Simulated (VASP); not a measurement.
# Si (Fd-3m) in VASP: single point with LDA

Aim: the single point of Si with LDA.

Program: VASP 6.6.1. These are calculated values, not measurements. Logs are shortened: lines on timing, memory, paths and dates and some standing lists are left out, and cuts for length are marked.

### Step 1. The cell of the first run

Symmetry: Fd-3m, No. 227, cubic system. The conventional cell has a = 5.402 Å, b = 5.402 Å, c = 5.402 Å, α = 90.00°, β = 90.00°, γ = 90.00°. Within 3.1 Å of Si (site symmetry -43m) lie 4 Si at 2.34 Å.

### Step 2. Single point, LDA

File INCAR:

```
PREC     = Accurate       # precision mode
ENCUT    = 500            # plane-wave cutoff, eV
EDIFF    = 1E-6           # SCF threshold, eV
ISMEAR   = 0              # smearing method
SIGMA    = 0.02           # smearing width, eV
LREAL    = False          # projectors in reciprocal space
LASPH    = True           # aspherical terms in the spheres
NELM     = 120            # most SCF steps
ALGO     = Normal         # electronic algorithm
ISIF     = 2              # what is computed and relaxed
LWAVE    = False          # write WAVECAR
LCHARG   = False          # write CHGCAR
NBANDS   = 11             # bands
GGA_COMPAT= False
```

File KPOINTS:

```
Automatic mesh
0
Gamma
  10 10 10
```

File POSCAR:

```
Si
1.0
    0.0000000000      2.7007985119      2.7007985119
    2.7007985119      0.0000000000      2.7007985119
    2.7007985119      2.7007985119      0.0000000000
Si
2
Direct
    0.0000000000      0.0000000000      0.0000000000
    0.2500000000      0.2500000000      0.2500000000
```

Potentials or basis: VASP PAW LDA potentials, release 64 (Si).

On the command line:

```console
$ cat potpaw_LDA.64/Si/POTCAR > POTCAR
$ mpirun -np 1 vasp_std > vasp.out
```

OUTCAR:

```text
PREC = Accurate
   ENCUT = 500
   EDIFF = 1E-6
   ISMEAR = 0
   LREAL = False
   LASPH = True
   NELM = 120
   ISIF = 2

 ion  position               nearest neighbor table
   1  0.000  0.000  0.000-   2 2.34   2 2.34   2 2.34   2 2.34
   2  0.250  0.250  0.250-   1 2.34   1 2.34   1 2.34   1 2.34

  LATTYP: Found a face centered cubic cell.
 ALAT       =     5.4015970238

  Lattice vectors:

 A1 = (   0.0000000000,   2.7007985119,   2.7007985119)
 A2 = (   2.7007985119,   0.0000000000,   2.7007985119)
 A3 = (   2.7007985119,   2.7007985119,   0.0000000000)

Analysis of symmetry for initial positions (statically):
=====================================================================
 Subroutine PRICEL returns:
 Original cell was already a primitive cell.

 Routine SETGRP: Setting up the symmetry group for a
 face centered cubic supercell.

 Subroutine GETGRP returns: Found 48 space group operations
 (whereof 24 operations were pure point group operations)
 out of a pool of 48 trial point group operations.

The static configuration has the point symmetry T_d .
 The point group associated with its full space group is O_h .

Analysis of symmetry for dynamics (positions and initial velocities):
=====================================================================
 Subroutine PRICEL returns:
 Original cell was already a primitive cell.

 Routine SETGRP: Setting up the symmetry group for a
 face centered cubic supercell.

 Subroutine GETGRP returns: Found 48 space group operations
 (whereof 24 operations were pure point group operations)
 out of a pool of 48 trial point group operations.

The dynamic configuration has the point symmetry T_d .
 The point group associated with its full space group is O_h .

 Subroutine INISYM returns: Found 48 space group operations
 (whereof 24 operations are pure point group operations),
 and found     1 'primitive' translations

----------------------------------------------------------------------------------------

                                     Primitive cell

  volume of cell :      39.4009

  direct lattice vectors                    reciprocal lattice vectors
     0.000000000  2.700798512  2.700798512    -0.185130434  0.185130434  0.185130434
     2.700798512  0.000000000  2.700798512     0.185130434 -0.185130434  0.185130434
     2.700798512  2.700798512  0.000000000     0.185130434  0.185130434 -0.185130434

  length of vectors
     3.819505885  3.819505885  3.819505885     0.320655317  0.320655317  0.320655317

  position of ions in fractional coordinates (direct lattice)
     0.000000000  0.000000000  0.000000000
     0.250000000  0.250000000  0.250000000

  ion indices of the primitive-cell ions
   primitive index   ion index
                 1           1
                 2           2

----------------------------------------------------------------------------------------

 KPOINTS: Automatic mesh

Automatic generation of k-mesh.
 Grid dimensions read from file:
 generate k-points for:   10   10   10

 Generating k-lattice:

  Cartesian coordinates                     Fractional coordinates (reciprocal lattice)
    -0.018513043  0.018513043  0.018513043     0.100000000  0.000000000  0.000000000
     0.018513043 -0.018513043  0.018513043     0.000000000  0.100000000  0.000000000
     0.018513043  0.018513043 -0.018513043     0.000000000  0.000000000  0.100000000

  Length of vectors
     0.032065532  0.032065532  0.032065532

  Shift w.r.t. Gamma in fractional coordinates (k-lattice)
     0.000000000  0.000000000  0.000000000

 Subroutine IBZKPT returns following result:
 ===========================================

 Found     47 irreducible k-points:

 Following reciprocal coordinates:
            Coordinates               Weight
  0.000000  0.000000  0.000000      1.000000
  0.100000  0.000000  0.000000      8.000000
  0.200000  0.000000  0.000000      8.000000
  0.300000  0.000000  0.000000      8.000000
  0.400000  0.000000  0.000000      8.000000
  0.500000  0.000000  0.000000      4.000000
[... 16 lines left out ...]
  0.300000  0.300000  0.000000      6.000000
  0.400000  0.300000  0.000000     24.000000
 [... further k-points ...]
   k-points           NKPTS =     47   k-points in BZ     NKDIM =     47   number of bands    NBANDS=     11
   number of dos      NEDOS =    301   number of ions     NIONS =      2
   total plane-waves  NPLWV =  21952
   dimension x,y,z NGX =    28 NGY =   28 NGZ =   28
   dimension x,y,z NGXF=    56 NGYF=   56 NGZF=   56
   ions per type =               2
   NGX,Y,Z   is equivalent  to a cutoff of  12.19, 12.19, 12.19 a.u.
   NGXF,Y,Z  is equivalent  to a cutoff of  24.37, 24.37, 24.37 a.u.
 SYSTEM =  unknown system
   PREC   = accura    normal or accurate (medium, high low for compatibility)
   ISTART =      0    job   : 0-new  1-cont  2-samecut
   ICHARG =      2    charge: 1-file 2-atom 10-const
   ISPIN  =      1    spin polarized calculation?
   LNONCOLLINEAR =      F non collinear calculations
   LSORBIT =      F    spin-orbit coupling
   LASPH  =      T    aspherical Exc in radial PAW
   ENCUT  =  500.0 eV  36.75 Ry    6.06 a.u.   6.96  6.96  6.96*2*pi/ulx,y,z
   NELM   =    120;   NELMIN=  2; NELMDL= -5     # of ELM steps
   EDIFF  = 0.1E-05   stopping-criterion for ELM
   LREAL  =      F    real-space projection
   EDIFFG = 0.1E-04   stopping-criterion for IOM
   NSW    =      0    number of steps for IOM
   IBRION =     -1    ionic relax: 0-MD 1-quasi-New 2-CG
   NFREE  =      0    steps in history (QN), initial steepest desc. (CG)
   ISIF   =      2    stress and relaxation
   ISYM   =      2    0-nonsym 1-usesym 2-fastsym
   POTIM  = 0.5000    time-step for ionic-motion
   TEBEG  =    0.0;   TEEND  =   0.0 temperature during run
   PSTRESS=    0.0 pullay stress
   NELECT =       8.0000    total number of electrons
   NUPDOWN=      -1.0000    fix difference up-down
   EMIN   =  10.00;   EMAX   =-10.00  energy-range for DOS
   EFERMI =   0.00;   METHOD = LEGACY
   ISMEAR =     0;   SIGMA  =   0.02  broadening in eV -4-tet -1-fermi 0-gaus
   EFERMI_NEDOS =   21; number of points for ismear=-14 and -15
   IALGO  =     38    algorithm
   IMIX   =      4    mixing-type and parameters
     AMIX     =   0.40;   BMIX     =  1.00
     AMIX_MAG =   1.60;   BMIX_MAG =  1.00
  volume/ion in A,a.u.               =      19.70       132.95
  Fermi-wavevector in a.u.,A,eV,Ry     =   0.962209  1.818311 12.596896  0.925846
  Thomas-Fermi vector in A             =   2.091648
   LORBIT       =      0    0 simple, 1 ext, 2 COOP (PROOUT), +10 PAW based schemes
   GGA     = CA    functional components
   LHFCALC =     F    Hartree Fock is set to
   AEXX    =    0.0000 exact exchange contribution
   IVDW    =     0    specifies the selected vdW correction
   LEPSILON=     F    determine dielectric tensor
   LRPA    =     F    only Hartree local field effects (RPA)
 non-spin polarized calculation
 Gauss-broadening in eV      SIGMA  =   0.02
  energy-cutoff  :      500.00
  volume of cell :       39.40
 maximum number of plane-waves:      1012
   NGX = 13   NGY = 13   NGZ = 13

 number of electron       8.0000001 magnetization

 Free energy of the ion-electron system (eV)
  ---------------------------------------------------
  ext. energy  EPLUGINS =         0.00000000
  ---------------------------------------------------
  free energy    TOTEN  =       -11.91904027 eV

  energy without entropy =      -11.91904027  energy(sigma->0) =      -11.91904027

 E-fermi :   6.0986     XC(G=0):  -9.6664

 val. band max:        5.9355403588   @ k =   0.0000   0.0000   0.0000
 cond. band min:       6.3877126776   @ k =   0.4000   0.4000   0.0000
 fundamental gap:      0.4521723188
 Fermi energy:         6.0986260361

 k-point     1 :       0.0000    0.0000    0.0000
  band No.  band energies     occupation
      1      -6.1325      2.00000
      2       5.9355      2.00000
      3       5.9355      2.00000
      4       5.9355      2.00000
      5       8.4664      0.00000
      6       8.4664      0.00000
      7       8.4664      0.00000
      8       9.3301      0.00000
      9      13.6715      0.00000
     10      13.6715      0.00000
     11      13.6817      0.00000

 k-point     2 :       0.1000    0.0000    0.0000
  band No.  band energies     occupation
      1      -5.9997      2.00000
      2       4.7767      2.00000
      3       5.7332      2.00000
      4       5.7332      2.00000
      5       8.4783      0.00000
      6       8.7634      0.00000
      7       8.7634      0.00000
      8      10.2426      0.00000
      9      13.2927      0.00000
     10      13.2927      0.00000
     11      14.2389      0.00000

 k-point     3 :       0.2000    0.0000    0.0000
  band No.  band energies     occupation
      1      -5.6075      2.00000
      2       2.8927      2.00000
      3       5.3478      2.00000
      4       5.3478      2.00000
      5       8.1155      0.00000
      6       9.2736      0.00000
      7       9.2736      0.00000
      8      11.9843      0.00000
      9      12.9594      0.00000
     10      12.9594      0.00000
     11      14.9170      0.00000
[... 267 lines left out ...]
 k-point    23 :       0.3000    0.3000    0.0000
  band No.  band energies     occupation
      1      -4.5613      2.00000
      2       1.5087      2.00000
      3       3.6698      2.00000
      4       3.6698      2.00000
      5       6.6846      0.00000
      6       8.2317      0.00000
      7      12.5862      0.00000
      8      12.5862      0.00000
      9      15.0876      0.00000
     10      15.4261      0.00000
     11      18.2787      0.00000

 k-point    24 :       0.4000    0.3000    0.0000
  band No.  band energies     occupation
      1      -3.9391      2.00000
      2       0.4930      2.00000
      3       3.0207      2.00000
      4       3.4631      2.00000
      5       6.8728      0.00000
      6       8.0671      0.00000
      7      12.8863      0.00000
      8      13.0012      0.00000
      9      16.4418      0.00000
     10      16.7286      0.00000
     11      18.0353      0.00000

 [... further k-points ...]

------------------------ aborting loop because EDIFF is reached ----------------------------------------

  FORCE on cell =-STRESS in cart. coord.  units (eV):
  Direction    XX          YY          ZZ          XY          YZ          ZX
  --------------------------------------------------------------------------------------
  -------------------------------------------------------------------------------------
  Total        0.0161940      0.0161940      0.0161940      0.0000000      0.0000000     -0.0000000
  in kB        0.6585047      0.6585047      0.6585047      0.0000000      0.0000000     -0.0000000
  external PRESSURE =       0.6585047 kB  Pullay stress =       0.0000000 kB

 VOLUME and BASIS-vectors are now :
 -----------------------------------------------------------------------------
  energy-cutoff  :      500.00
  volume of cell :       39.40
      direct lattice vectors                 reciprocal lattice vectors
     0.000000000  2.700798512  2.700798512    -0.185130434  0.185130434  0.185130434
     2.700798512  0.000000000  2.700798512     0.185130434 -0.185130434  0.185130434
     2.700798512  2.700798512  0.000000000     0.185130434  0.185130434 -0.185130434

 POSITION                                       TOTAL-FORCE (eV/Angst)
 -----------------------------------------------------------------------------------
      0.00000      0.00000      0.00000         0.000000      0.000000      0.000000
      1.35040      1.35040      1.35040        -0.000000     -0.000000     -0.000000
 -----------------------------------------------------------------------------------
    total drift:                                0.000000      0.000000     -0.000000

  FREE ENERGIE OF THE ION-ELECTRON SYSTEM (eV)
  ---------------------------------------------------
  free  energy   TOTEN  =       -11.9190402667 eV

  energy  without entropy=      -11.9190402667  energy(sigma->0) =      -11.91904027
```

It took 11 s on 1 thread of Intel Xeon (Emerald Rapids), shared host; peak memory 0.14 GiB.

Results:

```
Free energy            : -11.9190 eV
Pressure               : 0.1 GPa
Band gap on the k mesh : 0.45 eV (least direct gap 2.53 eV)
```

Levels at points of the mesh, in eV from the valence-band top:
| k point | band 2 | band 3 | band 4 | band 5 | band 6 | band 7 |
| --- | --- | --- | --- | --- | --- | --- |
| (0.00, 0.00, 0.00) | 0.00 | 0.00 | 0.00 | 2.53 | 2.53 | 2.53 |
| (0.50, 0.00, 0.00) | -7.07 | -1.21 | -1.21 | 1.49 | 3.29 | 3.29 |
| (0.50, 0.50, 0.00) | -7.87 | -2.90 | -2.90 | 0.57 | 0.57 | 10.12 |
